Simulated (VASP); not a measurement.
# PmN (F-43m) in VASP: notebook, part 2 of 2

VASP 6.6.1.

## Step 4: Single point, PBE+U, collinear spin (20.18 Å³/atom)

This run uses another cell than the first one, of 20.18 Å³/atom.

File INCAR:

```
SYSTEM = PmN
  PREC = Accurate
  ENCUT = 600
  EDIFF = 1E-6
  ISMEAR = 0
  SIGMA = 0.05
  LREAL = .False.
  LASPH = .True.
  NELM = 200
  ALGO = Normal
  ISIF = 2
  LWAVE = .False.
  LCHARG = .False.
  ISPIN = 2
  MAGMOM = 4.25 -0.11
  LORBIT = 11
  LMAXMIX = 6
  LDAU = .True.
  LDAUTYPE = 2
  LDAUL = 3 -1
  LDAUU = 6 0
  LDAUJ = 0 0
  LDAUPRINT = 1
  GGA = PE
  NBANDS = 21
  GGA_COMPAT = .False.
```

File KPOINTS:

```
regular mesh
0
Gamma
  8 8 8
  0 0 0
```

File POSCAR:

```
PmN
1.0
    0.0000000000      2.7226523385      2.7226523385
    2.7226523385      0.0000000000      2.7226523385
    2.7226523385      2.7226523385      0.0000000000
Pm N
1 1
Direct
    0.0000000000      0.0000000000      0.0000000000
    0.2500000000      0.2500000000      0.2500000000
```

Potentials or basis: VASP PAW PBE potentials, release 64 (Pm, N).

Command:

```
$ cat potpaw_PBE.64/Pm/POTCAR potpaw_PBE.64/N/POTCAR > POTCAR
$ mpirun -np 1 vasp_std > vasp.out
```

OUTCAR:

```text
SYSTEM = PmN
   PREC = Accurate
   ENCUT = 600
   EDIFF = 1E-6
   ISMEAR = 0
   LREAL = .False.
   LASPH = .True.
   NELM = 200
   ISIF = 2
   ISPIN = 2
   LORBIT = 11
   GGA = PE

 ion  position               nearest neighbor table
   1  0.000  0.000  0.000-   2 2.36   2 2.36   2 2.36   2 2.36
   2  0.250  0.250  0.250-   1 2.36   1 2.36   1 2.36   1 2.36

  LATTYP: Found a face centered cubic cell.
 ALAT       =     5.4453046770

  Lattice vectors:

 A1 = (   0.0000000000,   2.7226523385,   2.7226523385)
 A2 = (   2.7226523385,   0.0000000000,   2.7226523385)
 A3 = (   2.7226523385,   2.7226523385,   0.0000000000)

Analysis of symmetry for initial positions (statically):
=====================================================================
 Subroutine PRICEL returns:
 Original cell was already a primitive cell.

 Routine SETGRP: Setting up the symmetry group for a
 face centered cubic supercell.

 Subroutine GETGRP returns: Found 24 space group operations
 (whereof 24 operations were pure point group operations)
 out of a pool of 48 trial point group operations.

The static configuration has the point symmetry T_d .

Analysis of symmetry for dynamics (positions and initial velocities):
=====================================================================
 Subroutine PRICEL returns:
 Original cell was already a primitive cell.
[... 200 lines left out ...]
  o =  0.9751  v =  0.0000 -1.0000  0.0000 -0.0000  0.0000  0.0000  0.0000  0.0000  0.0000  0.0000  0.0000  0.0000  0.0000  0.0000      0.0000  0.0000  0.0000  0.0000  0.0000  0.0000  0.0000  0.0000  0.0000  0.0000  0.0000  0.0000  0.0000  0.0000
  o =  0.9854  v =  0.0000  0.0000  0.0000 -0.0000  0.1584  0.9797  0.1227  0.0000  0.0000  0.0000  0.0000  0.0000  0.0000  0.0000      0.0000  0.0000  0.0000  0.0000  0.0000  0.0000  0.0000  0.0000  0.0000  0.0000  0.0000  0.0000  0.0000  0.0000
  o =  0.9854  v = -0.6124  0.0000  0.7906  0.0000  0.0000 -0.0000 -0.0000  0.0000  0.0000  0.0000  0.0000  0.0000  0.0000  0.0000      0.0000  0.0000  0.0000  0.0000  0.0000  0.0000  0.0000  0.0000  0.0000  0.0000  0.0000  0.0000  0.0000  0.0000
  o =  0.9854  v =  0.0000  0.0000  0.0000  0.0000  0.7745 -0.2003  0.6000  0.0000  0.0000  0.0000  0.0000  0.0000  0.0000  0.0000      0.0000  0.0000  0.0000  0.0000  0.0000  0.0000  0.0000  0.0000  0.0000  0.0000  0.0000  0.0000  0.0000  0.0000

 number of electron      19.9999999 magnetization       3.9999884

 Free energy of the ion-electron system (eV)
  ---------------------------------------------------
  ext. energy  EPLUGINS =         0.00000000
  ---------------------------------------------------
  free energy    TOTEN  =       -16.92912036 eV

  energy without entropy =      -16.92912036  energy(sigma->0) =      -16.92912036

 E-fermi :   4.9814     XC(G=0): -10.0419

 val. band max:        4.6970272251   @ k =   0.5000   0.5000   0.0000
 cond. band min:       6.2120277448   @ k =   0.0000   0.0000   0.0000
 fundamental gap:      1.5150005196
 Fermi energy:         4.9814126339

 spin component 1

 k-point     1 :       0.0000    0.0000    0.0000
  band No.  band energies     occupation
      1     -33.5305      1.00000
      2     -13.4298      1.00000
      3     -13.4297      1.00000
      4     -13.4297      1.00000
      5      -7.2484      1.00000
      6       0.7099      1.00000
[... 1145 lines left out ...]
     20      13.3386      0.00000
     21      14.1819      0.00000

 [... further k-points ...]
[... 5 lines left out ...]
  --------------------------------------------------------------------------------------
  -------------------------------------------------------------------------------------
  Total        0.1532593      0.1532593      0.1532593     -0.0000000      0.0000000      0.0000000
  in kB        6.0831841      6.0831841      6.0831841     -0.0000000      0.0000000      0.0000000
  external PRESSURE =       6.0831841 kB  Pullay stress =       0.0000000 kB

 VOLUME and BASIS-vectors are now :
 -----------------------------------------------------------------------------
  energy-cutoff  :      600.00
  volume of cell :       40.37
      direct lattice vectors                 reciprocal lattice vectors
     0.000000000  2.722652339  2.722652339    -0.183644453  0.183644453  0.183644453
     2.722652339  0.000000000  2.722652339     0.183644453 -0.183644453  0.183644453
     2.722652339  2.722652339  0.000000000     0.183644453  0.183644453 -0.183644453

 POSITION                                       TOTAL-FORCE (eV/Angst)
 -----------------------------------------------------------------------------------
      0.00000      0.00000      0.00000        -0.000000     -0.000000     -0.000000
      1.36133      1.36133      1.36133         0.000000      0.000000      0.000000
 -----------------------------------------------------------------------------------
    total drift:                                0.000000      0.000000      0.000000

  FREE ENERGIE OF THE ION-ELECTRON SYSTEM (eV)
  ---------------------------------------------------
  free  energy   TOTEN  =       -16.9291203637 eV

  energy  without entropy=      -16.9291203637  energy(sigma->0) =      -16.92912036

 total charge

# of ion       s       p       d       f       tot
--------------------------------------------------
    1        2.023   5.592   0.674   4.003  12.293
    2        1.259   2.387   0.000   0.000   3.646
--------------------------------------------------
tot          3.282   7.979   0.674   4.003  15.938

 magnetization (x)

# of ion       s       p       d       f       tot
--------------------------------------------------
    1       -0.009   0.010   0.048   3.910   3.959
    2       -0.007  -0.063   0.000   0.000  -0.069
--------------------------------------------------
tot         -0.016  -0.053   0.048   3.910   3.890
```

Wall time 95 s (1 thread of Intel Xeon (Emerald Rapids), shared host); peak memory 0.24 GiB.

Results:

```
Free energy                                           : -16.9291 eV
Pressure                                              : 0.6 GPa
Band gap on the k mesh                                : 1.51 eV (least direct gap 1.68 eV)
Net moment                                            : 4.00 μB per cell
Site moments                                          : Pm +3.96; N -0.07 μB
Valence electrons inside the program's atomic spheres : Pm 12.29; N 3.65
```

Levels at points of the mesh, in eV from the valence-band top:
Spin up:
```
           k point  band 9  band 10  band 11  band 12  band 13  band 14  band 15  band 16
(0.00, 0.00, 0.00)   -3.38    -2.01    -2.01    -2.01     1.73     2.14     2.14     2.14
(0.50, 0.00, 0.00)   -3.41    -1.37    -1.37    -1.21     1.93     2.26     2.26     3.77
(0.50, 0.50, 0.00)   -3.64    -2.48     0.00     0.00     1.68     2.24     2.24     2.56
```
Spin down:
| k point | band 4 | band 5 | band 6 | band 7 | band 8 | band 9 | band 10 | band 11 | band 12 | band 13 |
| --- | --- | --- | --- | --- | --- | --- | --- | --- | --- | --- |
| (0.00, 0.00, 0.00) | -16.82 | -11.91 | -1.88 | -1.88 | -1.88 | 1.51 | 4.16 | 4.16 | 4.16 | 5.19 |
| (0.50, 0.00, 0.00) | -16.95 | -10.98 | -1.35 | -1.35 | -1.11 | 3.33 | 4.17 | 4.31 | 4.31 | 4.94 |
| (0.50, 0.50, 0.00) | -17.15 | -10.65 | -2.71 | -0.11 | -0.11 | 2.41 | 4.16 | 4.39 | 4.39 | 4.60 |

Eigenvalues of the final occupation matrices:
| site | spin | trace | eigenvalues |
| --- | --- | --- | --- |
| site 1 f | 1 | 3.96 | 0.01 0.01 0.01 0.98 0.99 0.99 0.99 |
| site 1 f | 2 | 0.05 | 0.01 0.01 0.01 0.01 0.01 0.01 0.01 |

Caveat: the magnetic or orbital state may not be the lowest; spin-orbit coupling is left out, which moves the levels of the heavy elements.

## Step 5: Summary

```tsv
spin	cell	k mesh	gap on the mesh (eV)	pressure (GPa)	moment (μB)
collinear	a = 3.778 Å, angles 60.0°, 2 atoms	8 × 8 × 8	1.57	7.0	4.00
collinear, ferromagnetic start	a = 3.850 Å, angles 60.0°, 2 atoms	6 × 6 × 6	1.52	0.6	4.00
collinear	a = 3.850 Å, angles 60.0°, 2 atoms	8 × 8 × 8	1.51	0.6	4.00
```

Alike in all rows: task single point; level PBE+U; potentials or basis VASP PAW PBE potentials, release 64 (Pm, N); Pm f U = 6.0 eV; cutoff (eV) 600; smearing gaussian 0.05 eV.

Caveats: the magnetic or orbital state may not be the lowest; spin-orbit coupling is left out, which moves the levels of the heavy elements; the cell stands under pressure (at least some runs).

Total energies depend on the potentials used, so only differences within one code and one set of settings carry meaning.
